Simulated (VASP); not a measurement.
Method: optB88-vdW, VASP's PBE PAW potentials (set 64) (plane waves; VASP).

VASP ran on this input.

### KPOINTS
```
Automatic mesh
0
Gamma
9 9 9
0 0 0
```

### POSCAR
```
HgTe
1.0
  0.0000000000   3.3183368832   3.3183368832
  3.3183368832   0.0000000000   3.3183368832
  3.3183368832   3.3183368832   0.0000000000
Hg Te
1 1
Cart
  0.0000000000   0.0000000000   0.0000000000
  1.6591684416   1.6591684416   1.6591684416
```

INCAR:
```
SYSTEM  =  HgTe
PREC  =  Accurate; ENCUT  =  520; LREAL  =  .False.
LASPH  =  .True.
EDIFF  =  1E-6; NELM  =  100; ALGO  =  Normal
LMAXMIX  =  6
ISMEAR  =  1; SIGMA  =  0.1
GGA  =  BO; LUSE_VDW  =  .True.; AGGAC  =  0.0
PARAM1  =  0.1833333333; PARAM2  =  0.22
IBRION  =  2; NSW  =  60; ISIF  =  3
EDIFFG  =  -0.01
LWAVE  =  .False.; LCHARG  =  .False.
```

POTCAR, in this order: Hg Te (PBE.64 set). Program: vasp_std.

What VASP printed:

**OUTCAR**
```
 ion  position               nearest neighbor table
   1  0.000  0.000  0.000-   2 2.87   2 2.87   2 2.87   2 2.87
   2  0.250  0.250  0.250-   1 2.87   1 2.87   1 2.87   1 2.87
  LATTYP: Found a face centered cubic cell.
 ALAT       =     6.6366737664
 Subroutine PRICEL returns:
 Original cell was already a primitive cell.
 Subroutine GETGRP returns: Found 24 space group operations
The static configuration has the point symmetry T_d .
The dynamic configuration has the point symmetry T_d .
 Subroutine INISYM returns: Found 24 space group operations
 Subroutine IBZKPT returns following result:
 Found     35 irreducible k-points:

 Following reciprocal coordinates:
            Coordinates               Weight
  0.000000  0.000000  0.000000      1.000000
  0.111111  0.000000  0.000000      8.000000
  0.222222  0.000000  0.000000      8.000000
  0.333333  0.000000  0.000000      8.000000
  0.444444  0.000000  0.000000      8.000000
  0.111111  0.111111  0.000000      6.000000
  0.222222  0.111111  0.000000     24.000000
  0.333333  0.111111  0.000000     24.000000
  0.444444  0.111111  0.000000     24.000000
 -0.444444  0.111111  0.000000     24.000000
 -0.333333  0.111111  0.000000     24.000000
 -0.222222  0.111111  0.000000     24.000000
 -0.111111  0.111111  0.000000     12.000000
  0.222222  0.222222  0.000000      6.000000
  0.333333  0.222222  0.000000     24.000000
  0.444444  0.222222  0.000000     24.000000
 -0.444444  0.222222  0.000000     24.000000
 -0.333333  0.222222  0.000000     24.000000
 -0.222222  0.222222  0.000000     12.000000
  0.333333  0.333333  0.000000      6.000000
  0.444444  0.333333  0.000000     24.000000
 -0.444444  0.333333  0.000000     24.000000
 -0.333333  0.333333  0.000000     12.000000
  0.444444  0.444444  0.000000      6.000000
...
```

OSZICAR:
```
       N       E                     dE             d eps       ncg     rms          rms(c)
DAV:   1     0.113228737078E+03    0.11323E+03   -0.80520E+03   918   0.119E+03
DAV:   2     0.578103267601E+01   -0.10745E+03   -0.10187E+03   965   0.262E+02
DAV:   3     0.957358858776E+00   -0.48237E+01   -0.48028E+01  1135   0.573E+01
DAV:   4     0.906878460907E+00   -0.50480E-01   -0.50469E-01  1241   0.539E+00
DAV:   5     0.906662904347E+00   -0.21556E-03   -0.21556E-03  1090   0.318E-01    0.661E+00
DAV:   6     0.111010600998E+01    0.20344E+00   -0.49412E-01  1030   0.971E+00    0.537E+00
DAV:   7     0.111581183956E+01    0.57058E-02   -0.98776E-02  1000   0.239E+00    0.201E+00
DAV:   8     0.111642091262E+01    0.60907E-03   -0.88184E-03   945   0.125E+00    0.552E-01
DAV:   9     0.111643277095E+01    0.11858E-04   -0.79128E-04  1020   0.339E-01    0.900E-02
DAV:  10     0.111641136833E+01   -0.21403E-04   -0.89663E-05   993   0.101E-01    0.435E-02
DAV:  11     0.111640244614E+01   -0.89222E-05   -0.19496E-05  1000   0.384E-02    0.186E-02
DAV:  12     0.111640316305E+01    0.71692E-06   -0.27046E-06   980   0.130E-02
   1 F= 0.11164032E+01 E0= 0.11163013E+01  d E =0.111640E+01
```

### OUTCAR
```
------------------------ aborting loop because EDIFF is reached ----------------------------------------
  FORCE on cell =-STRESS in cart. coord.  units (eV):
  Direction    XX          YY          ZZ          XY          YZ          ZX
  --------------------------------------------------------------------------------------
  Total       -0.0065525     -0.0065525     -0.0065525      0.0000000      0.0000000      0.0000000
  in kB       -0.1436578     -0.1436578     -0.1436578      0.0000000      0.0000000      0.0000000
  external PRESSURE =      -0.1436578 kB  Pullay stress =       0.0000000 kB
  volume of cell :       73.08
      direct lattice vectors                 reciprocal lattice vectors
     0.000000000  3.318336883  3.318336883    -0.150677890  0.150677890  0.150677890
     3.318336883  0.000000000  3.318336883     0.150677890 -0.150677890  0.150677890
     3.318336883  3.318336883  0.000000000     0.150677890  0.150677890 -0.150677890
 POSITION                                       TOTAL-FORCE (eV/Angst)
 -----------------------------------------------------------------------------------
      0.00000      0.00000      0.00000        -0.000000     -0.000000     -0.000000
      1.65917      1.65917      1.65917         0.000000      0.000000      0.000000
 -----------------------------------------------------------------------------------
    total drift:                                0.000000      0.000000      0.000000
  FREE ENERGIE OF THE ION-ELECTRON SYSTEM (eV)
  ---------------------------------------------------
  free  energy   TOTEN  =         1.1164031631 eV

  energy  without entropy=        1.1160976501  energy(sigma->0) =        1.11630133

 reached required accuracy - stopping structural energy minimisation
```
(Selected blocks of OUTCAR.)

### OUTCAR
```
 val. band max:        2.0315944793   @ k =   0.1111   0.0000   0.0000

 cond. band min:       2.1484492142   @ k =   0.0000   0.0000   0.0000


 Fermi energy:         2.1366130272

 k-point     1 :       0.0000    0.0000    0.0000
  band No.  band energies     occupation
      1      -9.3428      2.00000
      2      -4.7835      2.00000
      3      -4.7835      2.00000
      4      -4.7835      2.00000
      5      -4.3507      2.00000
      6      -4.3507      2.00000
      7       1.1120      2.00000
      8       2.1484      0.80121
      9       2.1484      0.80121
     10       2.1484      0.80121
     11       6.5005      0.00000
     12       6.5005      0.00000
     13       6.5005      0.00000

 k-point     2 :       0.1111    0.0000    0.0000
  band No.  band energies     occupation
      1      -9.2911      2.00000
      2      -4.7692      2.00000
      3      -4.7692      2.00000
      4      -4.7611      2.00000
      5      -4.3520      2.00000
      6      -4.3520      2.00000
      7       0.3704      2.00000
      8       2.0316      2.05916
      9       2.0316      2.05916
     10       2.6026     -0.00000
     11       6.3560      0.00000
     12       6.6646      0.00000
     13       6.6646      0.00000

 k-point     3 :       0.2222    0.0000    0.0000
  band No.  band energies     occupation
      1      -9.1555      2.00000
      2      -4.7353      2.00000
      3      -4.7353      2.00000
      4      -4.6725      2.00000
      5      -4.3522      2.00000
      6      -4.3522      2.00000
      7      -0.7930      2.00000
      8       1.7646      2.00000
      9       1.7646      2.00000
     10       2.8885     -0.00000
     11       6.7202      0.00000
     12       6.9915      0.00000
     13       6.9915      0.00000

 k-point     4 :       0.3333    0.0000    0.0000
  band No.  band energies     occupation
      1      -8.9929      2.00000
      2      -4.7016      2.00000
      3      -4.7016      2.00000
...
```

Unless said otherwise, spin-orbit coupling is left out, though it shifts the bands of the heavy elements here.

The compound is HgTe in the zinc blende structure. It was relaxed first, which changed the volume by +8 %. The start is the result of an earlier pass. There is no gap at this level: the threefold level at Γ is partly filled, so the bands touch there. The printed valence band maximum and conduction band minimum differ only because the k-mesh is coarse and the maximum is taken from the next k-point.
